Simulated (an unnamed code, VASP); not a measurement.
# ZrO2 in two plane-wave programs

Aim: how closely do two programs agree when they are given the same cell, functional and k mesh? The structure shown is the end of the unnamed-code relaxation below.

Calculated with the unnamed code; plane waves, with VASP 6.6.1 beside it; PBEsol.

**1. The structure**

Symmetry: Fm-3m, No. 225, cubic system. Conventional cell: a = 4.904 Å, b = 4.904 Å, c = 4.904 Å, α = 90.00°, β = 90.00°, γ = 90.00°. Nearest to Zr lie 8 O at 2.12 Å. O has 4 Zr at 2.12 Å nearest. Farther neighbours and most contacts between anions are not listed.

Structure file:

```cif
data_structure
_symmetry_space_group_name_H-M 'P 1'
_symmetry_Int_Tables_number 1
_cell_length_a 3.4677
_cell_length_b 3.4677
_cell_length_c 3.4677
_cell_angle_alpha 60.000
_cell_angle_beta 60.000
_cell_angle_gamma 60.000
_cell_volume 29.49
loop_
_atom_site_label
_atom_site_type_symbol
_atom_site_fract_x
_atom_site_fract_y
_atom_site_fract_z
_atom_site_occupancy
Zr1 Zr 0.00000 0.00000 0.00000 1
O2 O 0.25000 0.25000 0.25000 1
O3 O 0.75000 0.75000 0.75000 1
```

**2. The unnamed code: relaxation, PBEsol**

The unnamed code runs on its PAW soft_1 files.

This run makes the geometry at which the two programs are then compared.

Contents of input.yaml:

```yaml
crystal:
  lattice:
    - [0.0, 2.5321041253, 2.5321041253]
    - [2.5321041253, 0.0, 2.5321041253]
    - [2.5321041253, 2.5321041253, 0.0]
  atoms:
    - { symbol: Zr, position: [0.0, 0.0, 0.0] }
    - { symbol: O, position: [0.25, 0.25, 0.25] }
    - { symbol: O, position: [0.75, 0.75, 0.75] }
kpoints:
  mp_grid: { grid: [9, 9, 9] }
scf:
  occupations: { method: fermi_dirac, width: 0.02 }
hamiltonian:
  xc: pbesol
  pseudopotentials: { kind: paw, paw: { folder: soft_1 }, xc_functional: pbe }
basis:
  ecutwfc: 600
output:
  forces: true
  stress: true
relax:
  f_tol: 0.005
  max_steps: 70
  cell: { stress_tol: 0.02, p_target: 30 }
```

Launch:

```sh
$ dft run input.yaml --threads 4 --pin off --max-ram 10240MiB --backend cpu --events-out ev --progress --plain --runs-dir out
```

Numbers of over 12 decimals in the logs are rounded to 6 here.

Output:

```text
Engine: dft, aarch64-unknown-linux-gnu
Pseudopotentials: kind: paw
Pseudopotential: Zr, paw, valence charge 12, recommended cutoff 420 eV (normal), soft_1/Zr.paw
Pseudopotential: O, paw, valence charge 6, recommended cutoff 420 eV (normal), soft_1/O.paw
Functional definition: PBEsol
  exchange = pbesol_x
  correlation = pbesol_c
Crystal: 3 atoms, lattice volume = 32.469 Å³
Basis set: ecut = 600 eV, 1067 PW (Γ), exchange–correlation on 60×60×60 points (8 copies of the dense FFT grid, shifted against one another)
Bands: 16, of which v1, the nominal top of the filled ones, is band 12 counted from 1 (11 counted from 0)
Symmetry: 48 space group operations
Space group: Fm-3m (ITA 225), of the structure as read, at distance tolerance 3.2e-5 Å
k-points: 35 of 729
Non-local potential: Zr, projectors of the file, l = 0: 3, l = 1: 2, l = 2: 2, l = 3: 1
Non-local potential: O, projectors of the file, l = 0: 2, l = 1: 2, l = 2: 1
PAW form: soft (Blöchl's): semilocal exchange-correlation on the pseudo side does not see the compensation charge
PAW frozen core: Zr, regenerated for the run's functional, and the local potential with it (the file was generated under x = pbe(κ = 0.804, μ = 0.219515), c = pbe(β = 0.066725))
PAW frozen core: O, regenerated for the run's functional, and the local potential with it (the file was generated under x = pbe(κ = 0.804, μ = 0.219515), c = pbe(β = 0.066725))
PAW one-centre angular grid: Zr, 590 points (default); XC on 64 Gauss nodes
PAW one-centre angular grid: O, 110 points (default); XC on 64 Gauss nodes
Initial density: superposition of atomic densities (chi_scale 0.1, normalization cell, long waves kept (reshape's long-wave potential 0.00 eV rms))
Initial wavefunctions: pseudopotential atomic-orbital guess
Functional: x = pbesol(κ = 0.804, μ = 0.123457), c = pbesol(β = 0.046)
SCF iter   1: F=—  HF=-5255.731295 eV  |F-HF|=—  |Δ(HF+E_count)|=         —  Δρ=5.32e-2  dr2=8.36e-1  ethr=3.10e-3  ⟨swp⟩=6.0  Hψ=2786  notcnv=0
preconditioner: auto → none  [insulator: Δε(μ)=3.680 eV  Ē_g=17.453 eV  σ=0.020 eV  W_gap=1.00  n_scr=14 (ndim 8)  ℏωp=30.6 eV  f_vac=0.000  D(μ)=0.00/eV (n_scr^D=0)  ε∞_Penn≈4.1]
SCF iter   2: F=—  HF=-5255.643634 eV  |F-HF|=—  |Δ(HF+E_count)|=   8.77e-2  Δρ=2.43e-2  dr2=1.19e-1  ethr=3.10e-3  ⟨swp⟩=2.1  Hψ=1015  notcnv=0
SCF iter   3: F=—  HF=-5255.666540 eV  |F-HF|=—  |Δ(HF+E_count)|=   2.29e-2  Δρ=5.01e-3  dr2=8.09e-3  ethr=4.96e-4  ⟨swp⟩=2.0  Hψ=700  notcnv=0
SCF iter   4: F=—  HF=-5255.667159 eV  |F-HF|=—  |Δ(HF+E_count)|=   6.19e-4  Δρ=5.38e-4  dr2=3.47e-5  ethr=3.37e-5  ⟨swp⟩=2.0  Hψ=901  notcnv=0
SCF iter   5: F=—  HF=-5255.667201 eV  |F-HF|=—  |Δ(HF+E_count)|=   4.24e-5  Δρ=1.30e-4  dr2=1.13e-6  ethr=1.44e-7  ⟨swp⟩=2.5  Hψ=993  notcnv=0
SCF iter   6: F=-5255.667202 eV  HF=-5255.667202 eV  |F-HF|=1.15e-8  |Δ(HF+E_count)|=   8.99e-7  Δρ=8.96e-6  dr2=1.78e-8  ethr=4.17e-10  ⟨swp⟩=5.0  Hψ=2114  notcnv=0
SCF 1 converged in 6 iterations: F = -5255.667202 eV  dr2 = 1.78e-8
  greatest PAW one-centre occupation: 0.996 electrons in one spin orbital (limit 2), on the Zr atom at site 0 (counted from 0), in its partial waves of l = 0
relax step   1: F+E_penalty+E_count = -5255.66720230 eV  Δ(F+E_penalty+E_count) = +0.000e0 eV  max|allowed force component| = 2.217e-18 eV/Å  Δτ_max = 0.0000 Å  P = -0.002 GPa  Ω = 32.469 Å³  (6 SCF iters, dr2 threshold 1.00e-7 eV, accepted)
[...]
relax step   2: F+E_penalty+E_count = -5255.12835777 eV  Δ(F+E_penalty+E_count) = +5.388e-1 eV  max|allowed force component| = 9.252e-18 eV/Å  Δτ_max = 0.0000 Å  P = +46.636 GPa  Ω = 28.298 Å³  energy of the carried Pulay correction = +4.219e-4 eV  (6 SCF iters, dr2 threshold 3.00e-7 eV, accepted)
[...]
relax step   3: F+E_penalty+E_count = -5255.44126560 eV  Δ(F+E_penalty+E_count) = -3.129e-1 eV  max|allowed force component| = 6.939e-18 eV/Å  Δτ_max = 0.0000 Å  P = +27.872 GPa  Ω = 29.657 Å³  energy of the carried Pulay correction = +2.782e-4 eV  (6 SCF iters, dr2 threshold 3.00e-7 eV, accepted)
[...]
relax step   4: F+E_penalty+E_count = -5255.41089176 eV  Δ(F+E_penalty+E_count) = +3.037e-2 eV  max|allowed force component| = 1.311e-17 eV/Å  Δτ_max = 0.0000 Å  P = +29.978 GPa  Ω = 29.488 Å³  energy of the carried Pulay correction = +2.957e-4 eV  (5 SCF iters, dr2 threshold 3.00e-7 eV, accepted)
[...]
relax step   5: F+E_penalty+E_count = -5255.41055826 eV  Δ(F+E_penalty+E_count) = +3.335e-4 eV  max|allowed force component| = 3.855e-18 eV/Å  Δτ_max = 0.0000 Å  P = +30.000 GPa  Ω = 29.486 Å³  energy of the carried Pulay correction = +2.959e-4 eV  (4 SCF iters, dr2 threshold 1.26e-9 eV, accepted)
[...]
relax step   6: F+E_penalty+E_count = -5255.41030946 eV  Δ(F+E_penalty+E_count) = +2.488e-4 eV  max|allowed force component| = 7.324e-18 eV/Å  Δτ_max = 0.0000 Å  P = +29.994 GPa  Ω = 29.486 Å³  stress off target by 5.57e-3 GPa  SCF on the basis re-selected at this cell (its energy is not comparable with the rows above)  (5 SCF iters)
basis re-selected at this cell: Δ(F+E_penalty+E_count) = +2.488e-4 eV, ΔP = -0.006 GPa vs the last step (what re-selecting the basis moved, of the pressure what is left beyond the Pulay correction that the steps carried, after the strain that the cell walked since its last selection, with what the two solves' SCF thresholds leave and, on support functions, any second-order correction that the steps lacked; it is no m [...]
SCF converged after 5 iterations
Free energy (F): -5255.410309 eV
Harris-Foulkes:  -5255.410309 eV  (|F-HF|=0.00e0)
Internal energy: -5255.410309 eV  (E = F + TS)
E sigma→0 (E₀):  -5255.410309 eV
Fermi energy:    15.643932 eV
--- Per-component energies (eV) ---
  E_band       = -19.839421
  E_kinetic    = 664.586744
  E_local      = -1024.123855  (includes V_loc(G=0)·N_el)
  E_nonlocal   = 179.833633
  E_hartree    = 356.433828
  E_xc         = -299.771791
  E_vxc        = -370.114481  (∫ρ·V_xc dr)
  E_paw        = -3224.421925  (= ΣΔE_a)
  E_vpaw       = -182.889502  (= ΣTr[D̂ρ^β])
  E_aug_tail   = 0.000408  (compensation charges beyond the density's cutoff)
  E_ewald      = -1908.183649
  E_core_change = 0.236297  (= ΣΔE_core)
  E_smearing   = -0.000000  (= −TS)
  E_closure    = -0.000000  (closes the sum)
  Σ components = -5255.410309   (vs F -5255.410309, Δ=0.00e0)
--- Forces (eV/Å), atoms counted from 1 ---
  atom   1  Zr     0.00000000     0.00000000    -0.00000000
  atom   2  O      0.00000000    -0.00000000     0.00000000
  atom   3  O     -0.00000000     0.00000000     0.00000000
  max |Σ_I F_I| component: 5.78e-18 eV/Å
--- Stress (GPa, compression-positive) ---
       29.994430      -0.000000      -0.000000
       -0.000000      29.994430      -0.000000
       -0.000000      -0.000000      29.994430
  P = ⅓ Tr σ = 29.9944 GPa (299.944 kbar)
--- Relaxed structure (5 steps of the walk, 5 accepted, 1 SCFs on fresh bases) ---
  F+E_penalty+E_count = -5255.41030946 eV   max|allowed force component| = 7.324e-18 eV/Å   (the final SCF, on the basis selected at the relaxed cell)
  cell:  # Å, volume = 29.4865 Å³
    - [0, 2.452059, 2.452059]
    - [2.452059, 0, 2.452059]
    - [2.452059, 2.452059, 0]
  atoms:
    - { symbol: Zr, position: [0, 0, 0] }
    - { symbol: O, position: [0.25, 0.25, 0.25] }
    - { symbol: O, position: [0.750000, 0.750000, 0.750000] }
```

Together with a second run for the bands (not shown), it took 4.2 s on 4 threads of Arm Neoverse V1, shared host.

In the SCF lines HF is the Harris–Foulkes energy and dr2 the Hartree energy of the density residual, in eV; the loop may stop once dr2 is under the threshold and the program's other checks hold. Hψ counts applications of the Hamiltonian.

**3. VASP: single point, PBEsol**

The same cell, functional, mesh and smearing now go to VASP, with its own data sets.

Lines of VASP's logs that name or quote its potential files are left out.

Contents of INCAR:

```
SYSTEM = ZrO2
PREC = Accurate
ENCUT = 600
EDIFF = 1E-06
NELM = 120
ISMEAR = -1
SIGMA = 0.02
LREAL = .FALSE.
ALGO = Normal
GGA = PS
NBANDS = 18
LASPH = .TRUE.
LORBIT = 11
LWAVE = .FALSE.
LCHARG = .FALSE.
ISIF = 2
GGA_COMPAT = .FALSE.
EFERMI = MIDGAP
```

Contents of POSCAR:

```
ZrO2
1.0
    0.0000000000      2.4520593348      2.4520593348
    2.4520593348      0.0000000000      2.4520593348
    2.4520593348      2.4520593348      0.0000000000
Zr O
1 2
Direct
    0.0000000000      0.0000000000      0.0000000000
    0.2500000000      0.2500000000      0.2500000000
    0.7500000000      0.7500000000      0.7500000000
```

Contents of KPOINTS:

```
Automatic mesh
0
Gamma
9 9 9
0 0 0
```

Potentials, in the order of the species: Zr_sv and O (PBE family, release 64).

Launch:

```sh
$ mpirun -np 1 vasp_std
```

Output:

```text
[banner, memory and clock lines left out]
running    1 mpi-ranks, on    1 nodes
 distrk:  each k-point on    1 cores,    1 groups
 distr:  one band on    1 cores,    1 groups

 POSCAR found type information on POSCAR ZrO
 POSCAR found :  2 types and       3 ions
|                                                                             |
|               ----> ADVICE to this user running VASP <----                  |
|                                                                             |
|     You enforced a specific xc type in the INCAR file but a different       |
|     [... a line on the potential file left out ...]
|     I HOPE YOU KNOW WHAT YOU ARE DOING!                                     |
|                                                                             |

 LDA part: xc-table for (Slater+PW92), standard interpolation
 POSCAR, INCAR and KPOINTS ok, starting setup
 FFT: planning ... GRIDC
 FFT: planning ... GRID_SOFT
 FFT: planning ... GRID
 WAVECAR not read
 entering main loop
       N       E                     dE             d eps       ncg     rms          rms(c)
DAV:   1     0.206921646437E+03    0.20692E+03   -0.15912E+04  1260   0.156E+03
DAV:   2    -0.249684589733E+02   -0.23189E+03   -0.22563E+03  1554   0.386E+02
DAV:   3    -0.350085142683E+02   -0.10040E+02   -0.10003E+02  1692   0.778E+01
DAV:   4    -0.353006211244E+02   -0.29211E+00   -0.29196E+00  1672   0.103E+01
DAV:   5    -0.353050839079E+02   -0.44628E-02   -0.44626E-02  1572   0.129E+00    0.313E+01
DAV:   6    -0.297065329935E+02    0.55986E+01   -0.21339E+01  1306   0.406E+01    0.121E+01
DAV:   7    -0.296888317535E+02    0.17701E-01   -0.11202E+00  1726   0.756E+00    0.891E+00
DAV:   8    -0.296648735926E+02    0.23958E-01   -0.20915E-01  1322   0.446E+00    0.162E+00
DAV:   9    -0.296566247623E+02    0.82488E-02   -0.44884E-02  1352   0.152E+00    0.470E-01
DAV:  10    -0.296570113213E+02   -0.38656E-03   -0.49476E-03  1382   0.747E-01    0.286E-01
DAV:  11    -0.296569077456E+02    0.10358E-03   -0.77521E-04  1282   0.293E-01    0.629E-02
DAV:  12    -0.296569035797E+02    0.41659E-05   -0.66971E-05  1426   0.753E-02    0.294E-02
DAV:  13    -0.296569030873E+02    0.49232E-06   -0.23026E-06  1326   0.157E-02
   1 F= -.29656903E+02 E0= -.29656903E+02  d E =0.000000E+00
```

OUTCAR, selected parts (step 3):

```text
ion  position               nearest neighbor table
   1  0.000  0.000  0.000-   2 2.12   3 2.12   3 2.12   3 2.12   3 2.12   2 2.12   2 2.12   2 2.12

  LATTYP: Found a face centered cubic cell.
 ALAT       =     4.9041186696

 Subroutine GETGRP returns: Found 48 space group operations
 (whereof 48 operations were pure point group operations)

The static configuration has the point symmetry O_h .

 Found     35 irreducible k-points:

   k-points           NKPTS =     35   k-points in BZ     NKDIM =     35   number of bands    NBANDS=     18

   dimension x,y,z NGX =    28 NGY =   28 NGZ =   28
   dimension x,y,z NGXF=    56 NGYF=   56 NGZF=   56

   ENCUT  =  600.0 eV  44.10 Ry    6.64 a.u.   6.93  6.93  6.93*2*pi/ulx,y,z

   NELECT =      24.0000    total number of electrons

 k-points in reciprocal lattice and weights: Automatic mesh
   0.00000000  0.00000000  0.00000000       0.001
   0.11111111  0.00000000  0.00000000       0.011
   0.22222222  0.00000000  0.00000000       0.011
   0.33333333  0.00000000  0.00000000       0.011
   0.44444444  0.00000000  0.00000000       0.011
   0.11111111  0.11111111  0.00000000       0.008
   0.22222222  0.11111111  0.00000000       0.033
   0.33333333  0.11111111  0.00000000       0.033
   0.44444444  0.11111111  0.00000000       0.033
[...]
-0.33333333  0.44444444  0.11111111       0.033
  -0.33333333  0.44444444  0.22222222       0.033

 average (electrostatic) potential at core
       1 -73.6270       2 -65.3095       3 -65.3095

 E-fermi :  10.1614

 k-point     1 :       0.0000    0.0000    0.0000
  band No.  band energies     occupation
    ...
      8       2.4362      2.00000
      9       2.4362      2.00000
     10       7.8266      2.00000
     11       7.8266      2.00000
     12       7.8266      2.00000
     13      11.9723      0.00000
     14      11.9723      0.00000
     15      15.6132      0.00000
     16      19.2301      0.00000
     17      19.2301      0.00000
    ...

 k-point     2 :       0.1111    0.0000    0.0000
  band No.  band energies     occupation
    ...
      8       2.5756      2.00000
      9       2.8556      2.00000
     10       7.5192      2.00000
     11       7.5551      2.00000
     12       7.5551      2.00000
     13      12.2771      0.00000
     14      12.2771      0.00000
     15      16.0002      0.00000
     16      18.6668      0.00000
     17      18.9894      0.00000
    ...

 k-point     3 :       0.2222    0.0000    0.0000
  band No.  band energies     occupation
    ...
      8       2.9295      2.00000
      9       3.8703      2.00000
     10       6.8613      2.00000
     11       7.0568      2.00000
     12       7.0568      2.00000
     13      12.7856      0.00000
     14      12.7856      0.00000
     15      16.0646      0.00000
     16      18.3958      0.00000
     17      18.5042      0.00000
    ...

  Total        5.6019617      5.6019617      5.6019617      0.0000000      0.0000000      0.0000000
  in kB      304.3881903    304.3881903    304.3881903      0.0000000      0.0000000      0.0000000
  external PRESSURE =     304.3881903 kB  Pullay stress =       0.0000000 kB

  energy-cutoff  :      600.00
  volume of cell :       29.49
      direct lattice vectors                 reciprocal lattice vectors
     0.000000000  2.452059335  2.452059335    -0.203910237  0.203910237  0.203910237
     2.452059335  0.000000000  2.452059335     0.203910237 -0.203910237  0.203910237
     2.452059335  2.452059335  0.000000000     0.203910237  0.203910237 -0.203910237

 POSITION                                       TOTAL-FORCE (eV/Angst)
 -----------------------------------------------------------------------------------
      0.00000      0.00000      0.00000         0.000000      0.000000      0.000000
      1.22603      1.22603      1.22603         0.000000      0.000000      0.000000
      3.67809      3.67809      3.67809        -0.000000     -0.000000     -0.000000
 -----------------------------------------------------------------------------------
    total drift:                                0.000000      0.000000      0.000000

  FREE ENERGIE OF THE ION-ELECTRON SYSTEM (eV)
  ---------------------------------------------------
  free  energy   TOTEN  =       -29.6569030873 eV

  energy  without entropy=      -29.6569030873  energy(sigma->0) =      -29.65690309

 total charge
# of ion       s       p       d       tot
------------------------------------------
    1        2.194   6.088   1.482   9.765
    2        1.563   3.588   0.000   5.151
    3        1.563   3.588   0.000   5.151
--------------------------------------------------
tot          5.319  13.265   1.482  20.067

[... 3 further parts left out ...]
```

The run ends at a pressure of 30.44 GPa.

**4. Side by side**

Known differences besides the potentials themselves: the unnamed code makes its cores anew for this functional, VASP keeps those of its PBE data sets; the unnamed code's pressure holds a Pulay correction, VASP's none. Total energies have different zeros and are not compared.

The two programs side by side:

| quantity | unnamed code | VASP | difference |
| --- | --- | --- | --- |
| pressure (GPa) | 29.99 | 30.44 | -0.44 |
| gap on the k mesh (eV) | 3.633 | 3.622 | +0.011 |

A gap on the mesh is an upper bound, since the band edges may lie between its points.

**5. Results**

```json
{"difference in gap on the k mesh (single point, PBEsol)": "0.011 eV"}
```

The difference in gap on the k mesh is 0.011 eV (single point, PBEsol), within the 0.08 eV picked in this series as the mark of a large difference. Such differences can come from data sets, numerical settings and the points named under the comparisons, not from the functional's error against experiment.

[Lines on the potential files, build, host, timing and source positions are cut from VASP's logs without a mark.]

[Logs are printed without paths, hosts, clocks, repeated set-up lines and the standing remarks that a program may print on its own settings, such as how far it seeks lower states.]

[Hosts, paths, dates, database ids (printed as entryN), source tags and the programs' standing remarks are cut or masked in the printed files.]

[VASP runs that did not converge can be left out without a line of their own.]
